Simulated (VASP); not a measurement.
# H3C2N in VASP: notebook, part 3 of 3

VASP 6.6.1. The steps go on from the part before.

### Step 4. Single point, PBE+D3(BJ)

The input, INCAR:

```
ALGO = Fast ; EDIFF = 1E-7
ENCUT = 520 ; GGA = PE
ISIF = 2 ; ISMEAR = -1
IVDW = 12 ; LASPH = T
LCHARG = T ; LELF = T
LREAL = Auto ; LVHAR = T
LWAVE = F ; NBANDS = 72
NELM = 100 ; PREC = Accurate
SIGMA = 0.02
```

The input, KPOINTS:

```
k-points
0
Gamma
  1 1 1
```

The input, POSCAR:

```
H3C2N
1.0
    7.7738770000      0.0000000000      0.0000000000
    0.0000000000      7.7738770000      0.0000000000
    0.0000000000      0.0000000000      7.7738770000
C N H
12 6 18
Direct
    0.2682573959      0.0237719223      0.5421490461
    0.2551236661      0.1208663322      0.3879531410
    0.8093001729      0.0030229447      0.7997939767
    0.6570595341     -0.0604331661      0.8930164447
    0.9715744152      0.5260180988      0.2961456684
    1.0372816550      0.5978098187      0.4569020066
    0.4657392958      0.5958030980      0.2580822928
    0.5422519548      0.6908007420      0.4018458229
    0.8428355633      0.0183820763      0.3309159638
    0.7335721931      0.1639979640      0.3824089319
    0.4416200565      0.4327055856      0.8221637672
    0.6183272516      0.4213856226      0.8831114771
    0.2487819141      0.2050328298      0.2643597268
    0.5410041862     -0.0953192339      0.9769128068
    1.0843238194      0.6485309711      0.5905676151
    0.6043445246      0.7586176113      0.5234067892
    0.6516439609      0.2762585516      0.4296183230
    0.7581287947      0.4120209260      0.9433259621
    0.1464906121     -0.0545416399      0.5640943380
    0.3643355818     -0.0714315392      0.5413515032
    0.2951423080      0.1087616900      0.6547826779
    0.8733737362     -0.1109742282      0.7380229968
    0.7741182424      0.0993455389      0.7071503704
    0.8872021001      0.0655400130      0.9010047368
    0.9707511451      0.6180957069      0.1917190097
    1.0542873266      0.4230707535      0.2567959334
    0.8422309743      0.4749239022      0.3286262440
    0.4076858947      0.6940680950      0.1768872855
    0.5730088089      0.5262496435      0.1938415028
    0.3712947864      0.5020660862      0.3097810783
    0.9716130060      0.0712385853      0.3096267152
    0.8584133760     -0.0765512498      0.4379024777
    0.7828654866     -0.0565097698      0.2260004886
    0.3858306480      0.5562732727      0.8631986331
    0.4470999477      0.4232379802      0.6794164611
    0.3576722400      0.3237380782      0.8729106468
```

Potentials or basis: VASP PAW PBE potentials, release 64 (C, N, H).

Launch:

```sh
$ cat potpaw_PBE.64/C/POTCAR potpaw_PBE.64/N/POTCAR potpaw_PBE.64/H/POTCAR > POTCAR
$ mpirun -np 1 vasp_gam > vasp.out
```

OUTCAR:

```text
EDIFF = 1E-7
   ENCUT = 520
   GGA = PE
   ISIF = 2
   ISMEAR = -1
   IVDW = 12
   LASPH = T
   LREAL = Auto
   NELM = 100
   PREC = Accurate
 IVDW          = 12

 ion  position               nearest neighbor table
   1  0.268  0.024  0.542-  20 1.05  21 1.12  19 1.14   2 1.42
   2  0.255  0.121  0.388-  13 1.16   1 1.42
   3  0.809  0.003  0.800-  23 1.07  24 1.11  22 1.12   4 1.47
   4  0.657  0.940  0.893-  14 1.15   3 1.47
   5  0.972  0.526  0.296-  26 1.07  25 1.08  27 1.11   6 1.46
   6  0.037  0.598  0.457-  15 1.17   5 1.46
   7  0.466  0.596  0.258-  28 1.09  30 1.11  29 1.11   8 1.47
   8  0.542  0.691  0.402-  16 1.18   7 1.47
   9  0.843  0.018  0.331-  31 1.09  33 1.11  32 1.12  10 1.47
  10  0.734  0.164  0.382-  17 1.14   9 1.47
  11  0.442  0.433  0.822-  34 1.10  35 1.11  36 1.14  12 1.46
  12  0.618  0.421  0.883-  18 1.19  11 1.46
  13  0.249  0.205  0.264-   2 1.16
  14  0.541  0.905  0.977-   4 1.15
  15  0.084  0.649  0.591-   6 1.17
  16  0.604  0.759  0.523-   8 1.18
  17  0.652  0.276  0.430-  10 1.14
[... 17 lines left out ...]
  35  0.447  0.423  0.679-  11 1.11
  36  0.358  0.324  0.873-  11 1.14

  LATTYP: Found a simple cubic cell.
 ALAT       =     7.7738770000

  Lattice vectors:

 A1 = (   7.7738770000,   0.0000000000,   0.0000000000)
 A2 = (   0.0000000000,   7.7738770000,   0.0000000000)
 A3 = (   0.0000000000,   0.0000000000,   7.7738770000)

Analysis of symmetry for initial positions (statically):
=====================================================================
 Subroutine PRICEL returns:
 Original cell was already a primitive cell.

 Routine SETGRP: Setting up the symmetry group for a
 simple cubic supercell.

 Subroutine GETGRP returns: Found  1 space group operations
 (whereof  1 operations were pure point group operations)
 out of a pool of 48 trial point group operations.

The static configuration has the point symmetry C_1 .

Analysis of symmetry for dynamics (positions and initial velocities):
=====================================================================
 Subroutine PRICEL returns:
 Original cell was already a primitive cell.

 Routine SETGRP: Setting up the symmetry group for a
 simple cubic supercell.

 Subroutine GETGRP returns: Found  1 space group operations
 (whereof  1 operations were pure point group operations)
 out of a pool of 48 trial point group operations.

The dynamic configuration has the point symmetry C_1 .

 Subroutine INISYM returns: Found  1 space group operations
 (whereof  1 operations are pure point group operations),
 and found     1 'primitive' translations

----------------------------------------------------------------------------------------

                                     Primitive cell

  volume of cell :     469.8000

  direct lattice vectors                    reciprocal lattice vectors
     7.773877000  0.000000000  0.000000000     0.128635943  0.000000000  0.000000000
     0.000000000  7.773877000  0.000000000     0.000000000  0.128635943  0.000000000
     0.000000000  0.000000000  7.773877000     0.000000000  0.000000000  0.128635943
[... 101 lines left out ...]

 Subroutine IBZKPT returns following result:
 ===========================================

 Found      1 irreducible k-points:

 Following reciprocal coordinates:
            Coordinates               Weight
  0.000000  0.000000  0.000000      1.000000
   k-points           NKPTS =      1   k-points in BZ     NKDIM =      1   number of bands    NBANDS=     72
   number of dos      NEDOS =    301   number of ions     NIONS =     36
   total plane-waves  NPLWV = 216000
   dimension x,y,z NGX =    60 NGY =   60 NGZ =   60
   dimension x,y,z NGXF=   120 NGYF=  120 NGZF=  120
   ions per type =              12   6  18
   NGX,Y,Z   is equivalent  to a cutoff of  12.83, 12.83, 12.83 a.u.
   NGXF,Y,Z  is equivalent  to a cutoff of  25.66, 25.66, 25.66 a.u.
 SYSTEM =  unknown system
   PREC   = accura    normal or accurate (medium, high low for compatibility)
   ISTART =      0    job   : 0-new  1-cont  2-samecut
[... 18 lines left out ...]
   NELECT =      96.0000    total number of electrons
   NUPDOWN=      -1.0000    fix difference up-down
   EMIN   =  10.00;   EMAX   =-10.00  energy-range for DOS
   EFERMI =   0.00;   METHOD = LEGACY
   ISMEAR =    -1;   SIGMA  =   0.02  broadening in eV -4-tet -1-fermi 0-gaus
   EFERMI_NEDOS =   21; number of points for ismear=-14 and -15
   IALGO  =     68    algorithm
   IMIX   =      4    mixing-type and parameters
     AMIX     =   0.40;   BMIX     =  1.00
     AMIX_MAG =   1.60;   BMIX_MAG =  1.00
  volume/ion in A,a.u.               =      13.05        88.07
  Fermi-wavevector in a.u.,A,eV,Ry     =   0.964260  1.822188 12.650666  0.929798
  Thomas-Fermi vector in A             =   2.093876
   LORBIT       =      0    0 simple, 1 ext, 2 COOP (PROOUT), +10 PAW based schemes
   GGA     = PE    functional components
   LHFCALC =     F    Hartree Fock is set to
   AEXX    =    0.0000 exact exchange contribution
   IVDW    =    12    specifies the selected vdW correction
   LEPSILON=     F    determine dielectric tensor
   LRPA    =     F    only Hartree local field effects (RPA)
 non-spin polarized calculation
 RMM-DIIS sequential band-by-band and
  energy-cutoff  :      520.00
  volume of cell :      469.80
 maximum number of plane-waves:      6279
 NGX is ok and might be reduce to    60
   NGX = 29   NGY = 29   NGZ = 29

 number of electron      95.9999995 magnetization

 Free energy of the ion-electron system (eV)
  ---------------------------------------------------
  ext. energy  EPLUGINS =         0.00000000
  ---------------------------------------------------
  free energy    TOTEN  =      -220.56307830 eV

  energy without entropy =     -220.56307830  energy(sigma->0) =     -220.56307830

 E-fermi :  -3.7086     XC(G=0):  -6.6170

 val. band max:       -4.2762412581   @ k =   0.0000   0.0000   0.0000
 cond. band min:       2.1647799626   @ k =   0.0000   0.0000   0.0000
 fundamental gap:      6.4410212208
 Fermi energy:        -3.7086326243

 k-point     1 :       0.0000    0.0000    0.0000
  band No.  band energies     occupation
      1     -19.6778      2.00000
      2     -19.4769      2.00000
      3     -19.3104      2.00000
      4     -19.2337      2.00000
      5     -19.0814      2.00000
      6     -18.8933      2.00000
[... 52 lines left out ...]
     59       3.2348      0.00000
     60       3.4582      0.00000
 [bands above 60 left out]

------------------------ aborting loop because EDIFF is reached ----------------------------------------

 Edisp (eV)   -1.82700

 E8    (eV) :    -0.4392

  FORCE on cell =-STRESS in cart. coord.  units (eV):
  Direction    XX          YY          ZZ          XY          YZ          ZX
  --------------------------------------------------------------------------------------
  -------------------------------------------------------------------------------------
  Total      -0.75748    -0.29016    -1.80905    -3.69637    -2.21373    -2.83395
  in kB      -2.58327    -0.98953    -6.16948   -12.60587    -7.54956    -9.66474
  external pressure =       -3.25 kB  Pullay stress =        0.00 kB

 VOLUME and BASIS-vectors are now :
 -----------------------------------------------------------------------------
  energy-cutoff  :      520.00
  volume of cell :      469.80
      direct lattice vectors                 reciprocal lattice vectors
     7.773877000  0.000000000  0.000000000     0.128635943  0.000000000  0.000000000
     0.000000000  7.773877000  0.000000000     0.000000000  0.128635943  0.000000000
     0.000000000  0.000000000  7.773877000     0.000000000  0.000000000  0.128635943

 POSITION                                       TOTAL-FORCE (eV/Angst)
 -----------------------------------------------------------------------------------
      2.08540      0.18480      4.21460        -1.995806      0.211351      1.413138
      1.98330      0.93960      3.01590         0.468633      0.245302     -0.187916
      6.29140      0.02350      6.21750        -0.110154     -1.426266      1.042531
      5.10790      7.30408      6.94220         2.185093      1.168176     -1.714538
      7.55290      4.08920      2.30220        -0.489457      0.360809      1.252479
      0.28982      4.64730      3.55190         0.029416      0.022536      0.018344
[... 28 lines left out ...]
      3.47570      3.29020      5.28170        -0.233251      0.192932      0.403889
      2.78050      2.51670      6.78590         0.833054      0.822139     -0.223149
 -----------------------------------------------------------------------------------
    total drift:                                0.026031      0.009909     -0.007605

  FREE ENERGIE OF THE ION-ELECTRON SYSTEM (eV)
  ---------------------------------------------------
  free  energy   TOTEN  =      -222.3900733916 eV

  energy  without entropy=     -222.3900733916  energy(sigma->0) =     -222.39007339
```

Wall time 74 s (1 thread of Intel Xeon Platinum 8488C (Sapphire Rapids), shared host); peak memory 0.43 GiB.

Results:

* Free energy: -222.3901 eV
* Pressure: -0.3 GPa
* Largest force: 3.969 eV/Å
* Band gap on the k mesh: 6.44 eV, direct
* Dispersion energy per atom: -0.051 eV

Forces on the atoms (eV/Å):
```
C   -1.996  0.211  1.413
C    0.469  0.245 -0.188
C   -0.110 -1.426  1.043
C    2.185  1.168 -1.715
C   -0.489  0.361  1.252
C    0.029  0.023  0.018
C    0.556  0.156  0.977
C    0.657  0.187  1.575
C   -0.422 -0.021  0.877
C    1.888 -3.365 -0.928
C   -0.235 -0.758 -0.248
C    1.550 -0.292  1.194
N   -0.148  0.154 -0.373
N   -1.919 -0.767  1.319
N   -0.070 -0.043 -0.386
N   -0.819 -0.836 -1.697
N   -1.707  2.304  0.972
N   -1.882  0.125 -0.943
H    0.770  0.785  0.011
H    1.410 -0.956 -0.296
H   -0.293 -0.284 -0.434
H   -0.136  0.769  0.376
H   -0.251  0.388 -0.499
H    0.263 -0.154 -0.404
H   -0.260  0.421 -0.235
H    0.466 -0.844 -0.246
H    0.331  0.197 -0.469
H   -0.158 -0.102 -0.528
H   -0.587  0.223 -0.029
H    0.301  0.243 -0.284
H    0.030 -0.115 -0.713
H   -0.381  0.590 -0.269
H    0.354  0.480 -0.091
H    0.004 -0.084 -0.234
H   -0.233  0.193  0.404
H    0.833  0.822 -0.223
```

Levels at points of the mesh, in eV from the valence-band top:
```tsv
k point	band 45	band 46	band 47	band 48	band 49	band 50	band 51	band 52
(0.00, 0.00, 0.00)	-0.23	-0.16	-0.07	0.00	6.44	6.66	6.84	6.99
```

Caveat: the standard files for N, O and F lose accuracy on very short bonds. Expect the measured gap to be larger: semilocal functionals such as PBE lack the derivative discontinuity.

### Step 5. Single point, PBE+D3(BJ)

The input, INCAR:

```
ALGO = Normal
EDIFF = 1E-7
ENCUT = 520
GGA = PE
ISIF = 2
ISMEAR = -1
IVDW = 12
LASPH = T
LCHARG = F
LREAL = Auto
LWAVE = F
NBANDS = 72
NELM = 60
PREC = Accurate
SIGMA = 0.02
```

KPOINTS is that of step 4.

The input, POSCAR:

```
H3C2N
1.0
    7.7738770000      0.0000000000      0.0000000000
    0.0000000000      7.7738770000      0.0000000000
    0.0000000000      0.0000000000      7.7738770000
C N H
12 6 18
Direct
    0.2840924805      0.0346931139      0.5267513237
    0.2708558419      0.1456158877      0.3811225724
    0.7831999400      0.0205045693      0.8040260992
    0.6457009803     -0.0432602677      0.9044135893
    0.9862260491      0.5233296076      0.2894823265
    1.0332682135      0.5932303791      0.4581111844
    0.4764289427      0.5939764676      0.2695051645
    0.5608655758      0.6665271395      0.4171149093
    0.8407773882      0.0498850188      0.3181810054
    0.7327875139      0.1734141150      0.4051774938
    0.4471128113      0.4343907165      0.8061614559
    0.6095800075      0.4282161912      0.8915757221
    0.2719106567      0.2208164600      0.2517791316
    0.5316266259     -0.0994741749      0.9818910178
    1.0931353815      0.6464727960      0.5804439664
    0.6176197540      0.7452266096      0.5285264997
    0.6441573490      0.2821886685      0.4576480950
    0.7410845322      0.4199063093      0.9575916882
    0.1660690026     -0.0288530421      0.5689181859
    0.3994660579     -0.0631859753      0.5194705293
    0.3209209510      0.1177790696      0.6396036366
    0.8622595907     -0.0842694064      0.7688570323
    0.7293014798      0.0633403384      0.6773582860
    0.8563037465      0.1280956722      0.8648580367
    0.9680369267      0.6411086772      0.2022671570
    1.1075168799      0.4541877882      0.2449742902
    0.8736181445      0.4455563164      0.2940746297
    0.4163302301      0.7043461068      0.2071424593
    0.5726743554      0.5442200848      0.1865349812
    0.3839654268      0.4883406311      0.3179494607
    0.9677153369      0.1002331269      0.2844269339
    0.8600599160     -0.0652698776      0.3917350377
    0.7650365448      0.0179575777      0.2029232004
    0.3850716959      0.5555400478      0.8471577309
    0.4622146710      0.4239068871      0.6662055497
    0.3575821948      0.3356369029      0.8600470525
```

Launch:

```sh
$ cat potpaw_PBE.64/C/POTCAR potpaw_PBE.64/N/POTCAR potpaw_PBE.64/H/POTCAR > POTCAR
$ mpirun -np 1 vasp_gam > vasp.out
```

Wall time 61 s (1 thread of Intel Xeon Platinum 8488C (Sapphire Rapids), shared host); peak memory 0.46 GiB.

It converged, with:

| Item | Value |
| --- | --- |
| Free energy | -222.0648 eV |
| Pressure | 1.4 GPa |
| Largest force | 4.000 eV/Å |
| Band gap on the k mesh | 6.27 eV, direct |
| Dispersion energy per atom | -0.051 eV |

Forces on the atoms (eV/Å):
```
C    1.906 -0.290  1.839
C    0.256 -0.818 -0.357
C   -0.031  1.599 -0.992
C   -0.115  0.044  0.138
C    1.948  2.001 -0.390
C   -1.281 -1.662 -3.406
C   -1.274 -0.567  1.693
C   -0.806 -0.551 -1.351
C   -0.548  0.300 -0.432
C    0.360  0.206 -0.225
C   -1.209  0.141  0.683
C   -1.465 -0.255 -1.096
N   -0.223  0.427 -0.312
N   -0.766 -0.296  0.623
N    1.288  1.464  3.257
N    1.024  0.998  1.729
N   -0.087 -0.088  0.228
N    2.175 -0.107  1.172
H   -0.127 -0.258 -0.397
H   -1.631  1.137 -0.230
H   -0.132 -0.353 -0.467
H    1.167 -1.154 -0.157
H    0.181  0.122  0.766
H   -0.396 -0.474 -0.206
H   -0.062 -1.281  0.555
H   -1.287  0.215  0.074
H   -0.665 -0.541 -0.148
H   -0.454 -0.067 -0.336
H    0.609 -0.719 -0.828
H    0.954  1.139 -0.903
H   -0.006  0.353 -0.155
H   -0.113 -0.676  0.545
H    0.326 -0.224 -0.168
H    0.051  0.102 -0.560
H   -0.086  0.078  0.147
H    0.521  0.055 -0.337
```

Stress tensor (GPa, compression positive):
```
1.39 0.43 0.99
0.43 0.41 0.84
0.99 0.84 2.42
```

Levels at points of the mesh, in eV from the valence-band top:
```csv
k point,band 44,band 45,band 46,band 47,band 48,band 49,band 50,band 51,band 52,band 53
"(0.00, 0.00, 0.00)",-0.32,-0.22,-0.12,-0.07,0.00,6.27,6.63,6.81,6.85,6.99
```

Caveat: the standard files for N, O and F lose accuracy on very short bonds.

### Step 6. Single point, PBE+D3(BJ)

The input, INCAR:

```
SYSTEM = H3C2N
PREC = Accurate
ENCUT = 520
EDIFF = 1E-6
ISMEAR = -1
SIGMA = 0.02
LREAL = Auto
LASPH = .True.
NELM = 60
ALGO = Normal
ISIF = 2
LWAVE = .False.
LCHARG = .False.
GGA = PE
IVDW = 12
NBANDS = 72
```

The input, KPOINTS:

```
Automatic mesh
0
Gamma
  1 1 1
  0 0 0
```

The input, POSCAR:

```
H3C2N
1.0
    7.7738770000      0.0000000000      0.0000000000
    0.0000000000      7.7738770000      0.0000000000
    0.0000000000      0.0000000000      7.7738770000
C N H
12 6 18
Direct
    0.2957340334      0.0441864465      0.5367592001
    0.2914118657      0.1442523467      0.3811740268
    0.7738481069      0.0372786963      0.8328534141
    0.6351271058     -0.0483799782      0.9140355578
    0.9802058870      0.5606597583      0.3025903291
    1.0611564860      0.6070587430      0.4652247521
    0.4986315065      0.6047818868      0.2613882365
    0.5744623950      0.6743353413      0.4152882789
    0.8181760530      0.0681899135      0.3026160563
    0.7287483453      0.1991541672      0.3962630229
    0.4328084944      0.4585871374      0.8195010032
    0.6036756177      0.4274829663      0.8885399139
    0.2695308917      0.2380150857      0.2693250742
    0.5105817856     -0.1034876163      0.9832416952
    1.1166628955      0.6467172043      0.6010385809
    0.6430510799      0.7322729701      0.5367206093
    0.6638129211      0.2848128418      0.4986186429
    0.7329676042      0.4109532477      0.9615408116
    0.1877441591     -0.0551076381      0.5366305641
    0.4155198236     -0.0280683628      0.5375052885
    0.2908458675      0.1186152032      0.6580628945
    0.8957177995     -0.0399157332      0.8373042177
    0.7473491026      0.0776189281      0.7002812110
    0.8003728384      0.1488317863      0.9017122344
    0.9889788583      0.6582944392      0.2067565515
    1.0355193425      0.4458007247      0.2451543805
    0.8502578572      0.5237926970      0.3357912661
    0.4100399325      0.7016704792      0.2027688372
    0.5897186179      0.5591547178      0.1530767724
    0.4358443027      0.4879032689      0.2963772131
    0.9569485084      0.0889003003      0.3053174111
    0.7930920440     -0.0569728592      0.3647214897
    0.7692815310      0.0886044377      0.1733883878
    0.3774821752      0.5862197202      0.8469776406
    0.4549338766      0.4308918188      0.6856553043
    0.3601034593      0.3589585994      0.8828156144
```

Potentials or basis: VASP PAW PBE potentials, release 64 (C, N, H).

Launch:

```sh
$ cat potpaw_PBE.64/C/POTCAR potpaw_PBE.64/N/POTCAR potpaw_PBE.64/H/POTCAR > POTCAR
$ mpirun -np 1 vasp_gam > vasp.out
```

Wall time 57 s (1 thread of Intel Xeon Platinum 8488C (Sapphire Rapids), shared host); peak memory 0.47 GiB.

The run converged. Its results:

| Property | Result |
| --- | --- |
| Free energy | -221.9621 eV |
| Pressure | 0.9 GPa |
| Largest force | 3.278 eV/Å |
| Band gap on the k mesh | 6.01 eV, direct |
| Dispersion energy per atom | -0.051 eV |

Forces on the atoms (eV/Å):
```
C   -0.552 -1.205  0.184
C   -0.363 -0.618  2.185
C    1.443 -1.655 -1.101
C   -2.875 -1.116  1.111
C    0.331 -0.837  1.049
C    0.591  0.404  1.121
C    0.454  0.413 -1.306
C    0.932  0.370  0.163
C   -0.070  0.336 -0.063
C    0.951 -0.995  0.505
C    1.073 -0.285  0.437
C   -0.478  1.213  0.504
N   -0.150  1.220 -2.081
N    1.914  0.746 -1.052
N   -0.527 -0.415 -1.578
N   -0.477 -0.155 -0.556
N   -0.929  1.131  0.645
N    0.639 -0.234  0.094
H    0.829  0.768  0.066
H    0.293 -0.357  0.200
H   -0.093  0.119 -0.502
H   -0.653  0.066 -0.226
H   -0.160 -0.241  0.052
H    0.404  1.917  1.043
H   -0.178  0.937 -0.553
H    0.522 -0.305  0.048
H   -0.612  0.235 -0.163
H    0.290 -0.526  0.268
H   -0.429  0.926  1.478
H   -0.938 -0.801  0.239
H    0.251  0.280 -0.110
H   -0.326  0.047 -0.445
H    0.150 -0.844 -0.559
H    0.393 -0.168 -0.182
H   -0.699  0.083 -0.916
H   -0.949 -0.453  0.001
```

Stress tensor (GPa, compression positive):
```
0.32 0.21 0.19
0.21 1.85 0.04
0.19 0.04 0.39
```

Levels at points of the mesh, in eV from the valence-band top:
| k point | band 44 | band 45 | band 46 | band 47 | band 48 | band 49 | band 50 | band 51 | band 52 | band 53 |
| --- | --- | --- | --- | --- | --- | --- | --- | --- | --- | --- |
| (0.00, 0.00, 0.00) | -0.50 | -0.41 | -0.35 | -0.34 | 0.00 | 6.01 | 6.43 | 6.52 | 6.58 | 6.79 |

Caveat: the standard files for N, O and F lose accuracy on very short bonds. As with any semilocal functional, this PBE gap is likely too small.
